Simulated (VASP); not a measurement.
VASP runs on Y (hcp) share one base input (PBE GGA, plane waves, VASP's PBE PAW potentials (set 64)) and change the settings named in each case.

### KPOINTS
```
kpoints
0
G
10 10 6
```

POSCAR:
```
Y
1.0
  1.8512410000  -3.2040250000   0.0000000000
  1.8512410000   3.2040250000   0.0000000000
  0.0000000000   0.0000000000   5.8826210000
Y
2
Direct
  0.3333330000   0.6666670000   0.2500000000
  0.6849570000   0.3516230000   0.7500000000
```

**INCAR**
```
! general
SYSTEM  = Y
PREC    = Accurate
ENCUT   = 400
LREAL   = .False.
LASPH   = .True.

! electronic loop
EDIFF   = 1E-6
NELM    = 100
ALGO    = Normal
LMAXMIX = 4

! smearing
ISMEAR  = 1
SIGMA   = 0.1

! functional
GGA     = PE

! ions
ISIF    = 2

! output
LWAVE   = .False.
LCHARG  = .False.
```

POTCAR, in this order: Y_sv (PBE.64 set). Program: vasp_std.

```
change     E(σ→0) (eV/atom)  pressure (GPa)  −TS (eV)
---------  ----------------  --------------  --------
base run            -6.4142           -2.41    0.0017
GGA = 91            -6.3911           -2.67    0.0021
IVDW = 12           -6.7290           -3.89    0.0017
IVDW = 11           -6.6533             ___    0.0017
GGA = RE            -6.1620           -1.39    0.0014
GGA = AM            -6.5566           -3.68    0.0017
```

Problem. Some entries are withheld; supply them.

Solution. 
- IVDW = 11, pressure (GPa): -3.70

Energies of different potentials or functionals have different zeros.

Left out are runs that ran out of time, are held back, or changed the cell or the kind of run, fixed moments of cells without a moment, rows past the twelfth, gaps on odd meshes, pressures of charged cells and columns that move by less than the noise.

The compound is Y in the hcp structure. The cell was not relaxed at this level, it is distorted from the ideal structure.
